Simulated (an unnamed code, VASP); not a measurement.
# Cross-check of MoS2 between VASP and the unnamed code, part 3 of 3

Wanted: the spread between two codes on one cell, functional and k mesh. The cell is taken from a series of runs on this material, whose earlier steps may have relaxed, scaled, displaced or heated it; both programs get it as it stands.

VASP 6.6.1 and the unnamed code.

So far: The starting structure; the unnamed code: zone-centre phonons, PBEsol, pair 1; VASP: zone-centre phonons, PBEsol, pair 1; Differences.

## Step 5: VASP: zone-centre phonons, PBEsol, pair 2

Level of this step: PBEsol, no spin polarisation; plane waves and PAW (Mo_sv, S) (VASP).

Second derivatives magnify differences that forces hide, and they need a tight electronic threshold.

Contents of INCAR:

```
SYSTEM = MoS2
PREC = Accurate
ENCUT = 500
EDIFF = 1E-08
NELM = 120
ISMEAR = 0
SIGMA = 0.01
LREAL = .FALSE.
ALGO = Normal
GGA = PS
NBANDS = 19
LASPH = .TRUE.
LORBIT = 11
LWAVE = .FALSE.
LCHARG = .FALSE.
ISIF = 2
IBRION = 8
GGA_COMPAT = .FALSE.
EFERMI = MIDGAP
NELMDL = -8
KPAR = 2
```

Contents of POSCAR:

```
MoS2
1.0
    3.1091940635      0.0000000000      0.0000000000
   -1.5545970318      2.6926410443      0.0000000000
    0.0000000000      0.0000000000     30.0000000000
Mo S
1 2
Direct
    0.3333333333      0.6666666667      0.3333333333
    0.6666666666      0.3333333334      0.3856499558
    0.6666666666      0.3333333334      0.2810167107
```

Contents of KPOINTS:

```
Automatic mesh
0
Gamma
12 12 1
0 0 0
```

Potentials, in the order of the species: Mo_sv and S (PBE family, release 64).

Started as:

```
> mpirun -np 2 vasp_std
```

Numbers of over 12 decimals in the logs are rounded to 6 here.

What it wrote:

```text
[banner, memory and clock lines left out]
running    2 mpi-ranks, on    1 nodes
[...]
[... a notice as in an earlier step ...]

 LDA part: xc-table for (Slater+PW92), standard interpolation
 POSCAR, INCAR and KPOINTS ok, starting setup
[...]
entering main loop
       N       E                     dE             d eps       ncg     rms          rms(c)
DAV:   1     0.156493321131E+03    0.15649E+03   -0.12690E+04   994   0.999E+02
DAV:   2    -0.107608647225E+02   -0.16725E+03   -0.16265E+03  1000   0.219E+02
DAV:   3    -0.246527735692E+02   -0.13892E+02   -0.13816E+02  1002   0.588E+01
DAV:   4    -0.248381285846E+02   -0.18536E+00   -0.18486E+00   954   0.747E+00
[...]
DAV:  28    -0.234148891349E+02   -0.63897E-07    0.33415E-10   553   0.969E-05    0.375E-05
DAV:  29    -0.234148891465E+02   -0.11546E-07    0.66704E-10   508   0.280E-05    0.170E-05
DAV:  30    -0.234148891496E+02   -0.30968E-08    0.66311E-10   453   0.190E-05
   1 F= -.23414889E+02 E0= -.23414889E+02  d E =0.000000E+00
[...]
RMM:  11    -0.905289179359E-01   -0.87634E-07    0.26005E-08  5322   0.767E-05    0.464E-06
RMM:  12    -0.905289522827E-01   -0.34347E-07    0.47606E-08  5495   0.705E-05    0.133E-06
RMM:  13    -0.905289504685E-01    0.18142E-08    0.50251E-08  5325   0.660E-05    0.656E-07
 first order change of Fermi-energy   0.10558E-03
 force on displaced ion       2 direction 1 : -10.256   0.000   0.000
 Linear response progress:
  Degree of freedom:   4/  4
       N       E                     dE             d eps       ncg     rms          rms(c)
RMM:   1    -0.177383032754E+00   -0.17738E+00   -0.12281E-01  1792   0.190E+00
RMM:   2    -0.159598038692E+00    0.17785E-01   -0.14467E-02  1221   0.608E-01    0.379E-01
RMM:   3    -0.159703331860E+00   -0.10529E-03   -0.10813E-03  1152   0.183E-01    0.279E-01
RMM:   4    -0.159933272883E+00   -0.22994E-03   -0.49076E-04  1136   0.128E-01    0.638E-02
[...]
RMM:  15    -0.159887095969E+00   -0.28532E-07   -0.11023E-07  1370   0.142E-04    0.148E-05
RMM:  16    -0.159887145449E+00   -0.49479E-07   -0.19472E-07  1388   0.100E-04    0.680E-06
RMM:  17    -0.159887154720E+00   -0.92718E-08   -0.77935E-08  1346   0.821E-05    0.559E-06
 first order change of Fermi-energy  -0.24677E+00
 force on displaced ion       2 direction 3 :  -0.000   0.000 -17.807
 Linear response finished
```

OUTCAR, selected parts (step 5):

```text
  Total        0.9430032      0.9430032     -0.0237526     -0.0000000      0.0000000      0.0000000
  in kB        6.0155618      6.0155618     -0.1515215     -0.0000000      0.0000000      0.0000000
  external PRESSURE =       3.9598674 kB  Pullay stress =       0.0000000 kB

 POSITION                                       TOTAL-FORCE (eV/Angst)
 -----------------------------------------------------------------------------------
     -0.00000      1.79509     10.00000        -0.000000     -0.000000      0.000000
      1.55460      0.89755     11.56950         0.000000     -0.000000     -0.000003
      1.55460      0.89755      8.43050         0.000000      0.000000      0.000003
 -----------------------------------------------------------------------------------
    total drift:                                0.000001     -0.000000      0.000020

[... 2 further parts left out ...]
```

## Step 6: unnamed code: zone-centre phonons, PBEsol, pair 2

The same cell, functional and mesh now go to the unnamed code, which takes its cutoff from its data sets.

The cell is taken from a series of runs on this material, whose earlier steps may have relaxed, scaled, displaced or heated it; both programs get it as it stands.

Contents of input.yaml:

```yaml
crystal:
  lattice:
    - [3.1091940635, 0.0, 0.0]
    - [-1.5545970318, 2.6926410443, 0.0]
    - [0.0, 0.0, 30.0]
  atoms:
    - { symbol: Mo, position: [0.3333333333, 0.6666666667, 0.3333333333] }
    - { symbol: S, position: [0.6666666667, 0.3333333333, 0.3856499559] }
    - { symbol: S, position: [0.6666666667, 0.3333333333, 0.2810167108] }
  periodic: [true, true, false]
kpoints:
  mp_grid: { grid: [12, 12, 1] }
hamiltonian:
  xc: pbesol
  pseudopotentials: { kind: paw, paw: { folder: soft_1 }, xc_functional: pbe }
scf:
  occupations: { method: fixed }
output:
  eigenvalues: true
phonons:
  method: dfpt
```

Started as:

```
> dft run input.yaml --threads 4 --pin off --max-ram 16384MiB --backend cpu --events-out ev --progress --plain --runs-dir out
```

What it wrote:

```text
[...]
Crystal: 3 atoms, lattice volume = 251.158 Å³
Basis set: ecut = 420 eV, 4853 PW (Γ), exchange–correlation on 48×48×432 points (8 copies of the dense FFT grid, shifted against one another)
Bands: 17, of which v1, the nominal top of the filled ones, is band 13 counted from 1 (12 counted from 0)
Symmetry: 12 space group operations
k-points: 43 of 144 (irreducible under 2 space group operations, time reversal used)
[...]
k-point 2: bands = [... 9 lower, -8.0349, -7.9103, -7.0207, -6.3510, -3.5890, -3.1859, -3.1306, -2.3313]
  k-point 42: bands = [... 9 lower, -9.3298, -8.9539, -7.6215, -6.4332, -3.6346, -2.8115, -2.8053, -1.0549]
[...]
ASR residual: 1.709e-4 → 0.000e0 eV/Å²; symmetrization residual: 1.113e-5 eV/Å²
  ASR residual per site (eV/Å²): 1.34e-4 1.71e-4 1.71e-4
  Γ frequencies (cm⁻¹): 0.00 0.00 0.00 288.04 288.04 390.66 390.66 408.14 476.34
[...]
[key lines of the parts left out:]
SCF converged after 11 iterations
Free energy (F): -6670.164811 eV
Fermi energy:    -5.920099 eV
```

It took 21 s on 4 threads of Intel Xeon Platinum 8488C (Sapphire Rapids), shared host; peak memory 1.1 GiB.

## Step 7: Comparison

The two programs side by side:

| quantity | unnamed code | VASP | difference |
| --- | --- | --- | --- |
| optical mode 1 to 2 (cm⁻¹) | 288.0 | 287.5 | +0.17 % |
| optical mode 3 to 4 (cm⁻¹) | 390.7 | 390.3 | +0.08 % |
| optical mode 5 (cm⁻¹) | 408.1 | 407.4 | +0.17 % |
| optical mode 6 (cm⁻¹) | 476.3 | 476.4 | -0.01 % |

Modes are paired by rising frequency, not by their patterns, so a pair may set unlike modes beside each other; they are those without the splitting of longitudinal modes. Where the cell holds vacuum, a pressure given here is an average over it and none of the material.

## Step 8: Results

```
r.m.s. difference of the optical zone-centre modes, each program's sorted by frequency (zone-centre phonons, PBEsol, pair 1) : 0.37 cm⁻¹
r.m.s. difference of the optical zone-centre modes, each program's sorted by frequency (zone-centre phonons, PBEsol, pair 2) : 0.44 cm⁻¹
```

What this shows: The r.m.s. difference of the optical zone-centre modes, each program's sorted by frequency is 0.37 cm⁻¹ (zone-centre phonons, PBEsol, pair 1). How closely two codes agree says nothing of how well the functional describes the real material.

[Lines on the potential files, build, host, timing and source positions are cut from VASP's logs without a mark.]

[Logs are printed without paths, hosts, clocks, repeated set-up lines and the standing remarks that a program may print on its own settings, such as how far it seeks lower states.]

[Hosts, paths, dates, database ids (printed as entryN), source tags and the programs' standing remarks are cut or masked in the printed files.]

[VASP runs that did not converge can be left out without a line of their own.]
